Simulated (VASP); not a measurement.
Method: PBEsol GGA, VASP's PBE PAW potentials (set 64) (plane waves; VASP).

The input files of a VASP run:

**KPOINTS**
```
k-points along high-symmetry lines
10
Line-mode
Reciprocal
  0.000000   0.000000   0.000000 ! GAMMA
  0.000000   0.500000   0.000000 ! M

  0.000000   0.500000   0.000000 ! M
 -0.333333   0.666667   0.000000 ! K

 -0.333333   0.666667   0.000000 ! K
  0.000000   0.000000   0.000000 ! GAMMA

  0.000000   0.000000   0.000000 ! GAMMA
  0.000000   0.000000   0.500000 ! A

  0.000000   0.000000   0.500000 ! A
  0.000000   0.500000   0.500000 ! L

  0.000000   0.500000   0.500000 ! L
 -0.333333   0.666667   0.500000 ! H

 -0.333333   0.666667   0.500000 ! H
  0.000000   0.000000   0.500000 ! A

  0.000000   0.500000   0.500000 ! L
  0.000000   0.500000   0.000000 ! M

 -0.333333   0.666667   0.500000 ! H
 -0.333333   0.666667   0.000000 ! K
```

File POSCAR:
```
MgB2
1
    1.5358125380    -2.6601048580     0.0000000000
    1.5358125380     2.6601048580     0.0000000000
    0.0000000000     0.0000000000     3.4733760210
Mg B
1 2
Direct
  0.0000000000   0.0000000000   0.0000000000
  0.3333330000   0.6666670000   0.5000000000
  0.6666670000   0.3333330000   0.5000000000
```

### INCAR
```
SYSTEM  =  MgB2
PREC  =  Accurate; ENCUT  =  520; LREAL  =  .False.
LASPH  =  .True.; ICHARG  =  11
EDIFF  =  1E-7; NELM  =  100; ALGO  =  Normal
ISMEAR  =  0; SIGMA  =  0.05
GGA  =  PS
LWAVE  =  .False.; LCHARG  =  .False.; LORBIT  =  11
```

POTCAR, in this order: Mg B (PBE.64 set). Program: vasp_std. Read from the step before: CHGCAR.

The resulting files:

### OUTCAR
```
 ion  position               nearest neighbor table
   1  0.000  0.000  0.000-   2 2.48   3 2.48   2 2.48   3 2.48   3 2.48   3 2.48   2 2.48   2 2.48
                             3 2.48   3 2.48   2 2.48   2 2.48
   2  0.333  0.667  0.500-   3 1.77   3 1.77   3 1.77   1 2.48   1 2.48   1 2.48   1 2.48   1 2.48
                             1 2.48
   3  0.667  0.333  0.500-   2 1.77   2 1.77   2 1.77   1 2.48   1 2.48   1 2.48   1 2.48   1 2.48
                             1 2.48
  LATTYP: Found a hexagonal cell.
 ALAT       =     3.0716246528
 C/A-ratio  =     1.1307944211
 Subroutine PRICEL returns:
 Original cell was already a primitive cell.
 Subroutine GETGRP returns: Found 24 space group operations
The static configuration has the point symmetry D_6h.
The dynamic configuration has the point symmetry D_6h.
 Subroutine INISYM returns: Found 24 space group operations
   k-points           NKPTS =     90   k-points in BZ     NKDIM =     90   number of bands    NBANDS=      8
   number of dos      NEDOS =    301   number of ions     NIONS =      3
   total plane-waves  NPLWV =  16128
   dimension x,y,z NGX =    24 NGY =   24 NGZ =   28
   dimension x,y,z NGXF=    48 NGYF=   48 NGZF=   56
   ions per type =               1   2
   PREC   = accura    normal or accurate (medium, high low for compatibility)
   ISTART =      0    job   : 0-new  1-cont  2-samecut
   ICHARG =     11    charge: 1-file 2-atom 10-const
   ISPIN  =      1    spin polarized calculation?
   LNONCOLLINEAR =      F non collinear calculations
   LSORBIT =      F    spin-orbit coupling
   INIWAV =      1    electr: 0-lowe 1-rand  2-diag
   ENCUT  =  520.0 eV  38.22 Ry    6.18 a.u.   5.71  5.71  6.46*2*pi/ulx,y,z
   NELM   =    100;   NELMIN=  2; NELMDL= -5     # of ELM steps
   EDIFF  = 0.1E-06   stopping-criterion for ELM
   LREAL  =      F    real-space projection
   NLSPLINE    = F    spline interpolate recip. space projectors
   LMAXMIX     =    2 max onsite mixed and CHGCAR
   VOSKOWN=      0    Vosko Wilk Nusair interpolation
   EDIFFG = 0.1E-05   stopping-criterion for IOM
   NSW    =      0    number of steps for IOM
   NBLOCK =      1;   KBLOCK =      1    inner block; outer block
   IBRION =     -1    ionic relax: 0-MD 1-quasi-New 2-CG
   NFREE  =      0    steps in history (QN), initial steepest desc. (CG)
   ISIF   =      2    stress and relaxation
   ISYM   =      2    0-nonsym 1-usesym 2-fastsym
   TEIN   =    0.0    initial temperature
   TEBEG  =    0.0;   TEEND  =   0.0 temperature during run
   SMASS  =  -3.00    Nose mass-parameter (am)
   PSTRESS=    0.0 pullay stress
   NELECT =       8.0000    total number of electrons
   EFERMI =   0.00;   METHOD = LEGACY
   ISMEAR =     0;   SIGMA  =   0.05  broadening in eV -4-tet -1-fermi 0-gaus
   IALGO  =     38    algorithm
   LDIAG  =      T    sub-space diagonalisation (order eigenvalues)
   IMIX   =      4    mixing-type and parameters
     AMIX     =   0.40;   BMIX     =  1.00
     AMIX_MAG =   1.60;   BMIX_MAG =  1.00
     AMIN     =   0.10
   GGA     = PS    functional components
   VOSKOWN =     0    Vosko Wilk Nusair interpolation
   LHFCALC =     F    Hartree Fock is set to
   LHFONE  =     F    Hartree Fock one center treatment
   AEXX    =    0.0000 exact exchange contribution
   IVDW    =     0    specifies the selected vdW correction
   LEPSILON=     F    determine dielectric tensor
   LRPA    =     F    only Hartree local field effects (RPA)
  energy-cutoff  :      520.00
  volume of cell :       28.38
      direct lattice vectors                 reciprocal lattice vectors
     1.535812538 -2.660104858  0.000000000     0.325560567 -0.187962515  0.000000000
     1.535812538  2.660104858  0.000000000     0.325560567  0.187962515  0.000000000
     0.000000000  0.000000000  3.473376021     0.000000000  0.000000000  0.287904331
 k-point     1 :   0.0000 0.0000 0.0000  plane waves:     781
 k-point     2 :   0.0000 0.0556 0.0000  plane waves:     774
 k-point     3 :   0.0000 0.1111 0.0000  plane waves:     776
 k-point     4 :   0.0000 0.1667 0.0000  plane waves:     766
 k-point     5 :   0.0000 0.2222 0.0000  plane waves:     768
...
```

### OSZICAR
```
       N       E                     dE             d eps       ncg     rms          rms(c)
DAV:   1     0.375960045825E+01    0.37596E+01   -0.39137E+03  1568   0.836E+02
DAV:   2    -0.151382635189E+02   -0.18898E+02   -0.17815E+02  2128   0.999E+01
DAV:   3    -0.153586315585E+02   -0.22037E+00   -0.21957E+00  1768   0.129E+01
DAV:   4    -0.153591176829E+02   -0.48612E-03   -0.48609E-03  2152   0.533E-01
DAV:   5    -0.153591189716E+02   -0.12888E-05   -0.12887E-05  1856   0.174E-02
DAV:   6    -0.153591189804E+02   -0.87376E-08   -0.82815E-08  2264   0.107E-03
   1 F= -.15359119E+02 E0= -.15358156E+02  d E =-.192676E-02
```

**OUTCAR**
```
 val. band max:        5.8875950105   @ k =  -0.3333   0.6667   0.1667

 cond. band min:       5.9299033129   @ k =  -0.0370   0.0741   0.5000



 k-point     1 :       0.0000    0.0000    0.0000
  band No.  band energies     occupation
      1      -7.1664      2.00000
      2       2.4865      2.00000
      3       5.7158      2.00000
      4       5.7158      2.00000
      5       7.2021      0.00000
      6      11.6454      0.00000
      7      11.6454      0.00000
      8      13.5674      0.00000

 k-point     2 :       0.0000    0.0556    0.0000
  band No.  band energies     occupation
      1      -7.1124      2.00000
      2       2.5390      2.00000
      3       5.4289      2.00000
      4       5.5801      2.00000
      5       7.2467      0.00000
      6      11.6241      0.00000
      7      11.8910      0.00000
      8      13.6829      0.00000

 k-point     3 :       0.0000    0.1111    0.0000
  band No.  band energies     occupation
      1      -6.9505      2.00000
      2       2.6960      2.00000
      3       4.6743      2.00000
      4       5.2334      2.00000
      5       7.3877      0.00000
      6      11.4827      0.00000
      7      12.5651      0.00000
      8      14.0343      0.00000

 k-point     4 :       0.0000    0.1667    0.0000
  band No.  band energies     occupation
      1      -6.6815      2.00000
      2       2.9559      2.00000
      3       3.6527      2.00000
      4       4.7901      2.00000
      5       7.6248      0.00000
      6      11.2100      0.00000
      7      13.5470      0.00000
      8      13.8686      0.00000

 k-point     5 :       0.0000    0.2222    0.0000
  band No.  band energies     occupation
      1      -6.3069      2.00000
      2       2.5156      2.00000
      3       3.3152      2.00000
      4       4.3385      2.00000
      5       7.9450      0.00000
      6      10.8978      0.00000
      7      12.8541      0.00000
      8      14.7362      0.00000
...
```

The density is held fixed in this step, so its total energy and stress have no physical meaning. The occupations and the band edges printed above rest on a Fermi level found from the points of the path alone, not from a regular mesh, and aren't to be trusted either: MgB2 is a metal without a gap, and its boron σ bands, shown as full at Γ, in truth have holes there. The Fermi level has to be taken from the self-consistent run on a regular mesh.

The compound is MgB2 in the AlB2 type structure. It was relaxed first.
